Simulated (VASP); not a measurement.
Data:

```xyz
8
Lattice="4.6758 0.0000 0.0000 0.0000 4.6758 0.0000 0.0000 0.0000 4.6758" Properties=species:S:1:pos:R:3 pbc="T T T"
V      1.1689     0.0000     2.3379
V      2.3379     1.1689     0.0000
V      2.3379     3.5068     0.0000
V      3.5068     0.0000     2.3379
V      0.0000     2.3379     3.5068
V      0.0000     2.3379     1.1689
Si     2.3379     2.3379     2.3379
Si     0.0000     0.0000     0.0000
```

Calculation: r2SCAN meta-GGA, VASP's PBE PAW potentials (set 64) (plane waves; VASP). Run with 400 eV cut-off, 7×7×7 Γ-centred mesh, tetrahedra with Blöchl corrections, potentials V_sv Si.

Give the energies of bands 36 to 49 at the high-symmetry points, in eV from the Fermi level.

```json
[
 {"band": "36", "Γ": "-2.08", "X": "-1.73", "M": "-1.69", "R": "-1.21"},
 {"band": "37", "Γ": "-2.08", "X": "-1.01", "M": "-1.55", "R": "-1.21"},
 {"band": "38", "Γ": "-1.94", "X": "-1.01", "M": "-0.79", "R": "-1.21"},
 {"band": "39", "Γ": "-0.99", "X": "-0.84", "M": "-0.07", "R": "0.01"},
 {"band": "40", "Γ": "-0.68", "X": "-0.84", "M": "-0.07", "R": "0.01"},
 {"band": "41", "Γ": "-0.68", "X": "-0.76", "M": "-0.05", "R": "0.01"},
 {"band": "42", "Γ": "-0.68", "X": "-0.76", "M": "0.41", "R": "0.01"},
 {"band": "43", "Γ": "-0.01", "X": "-0.49", "M": "0.41", "R": "0.03"},
 {"band": "44", "Γ": "-0.01", "X": "-0.49", "M": "0.49", "R": "0.03"},
 {"band": "45", "Γ": "2.25", "X": "1.36", "M": "0.49", "R": "0.03"},
 {"band": "46", "Γ": "2.25", "X": "1.36", "M": "0.57", "R": "0.03"},
 {"band": "47", "Γ": "2.25", "X": "2.08", "M": "0.74", "R": "0.03"},
 {"band": "48", "Γ": "2.85", "X": "2.08", "M": "1.08", "R": "0.03"},
 {"band": "49", "Γ": "2.86", "X": "2.39", "M": "1.18", "R": "2.23"}
]
```

It has no gap at this level: it comes out as a metal or semimetal.

The compound is V3Si in the A15 structure. It was relaxed first. The run is not spin-polarised, so no magnetic state was tried.
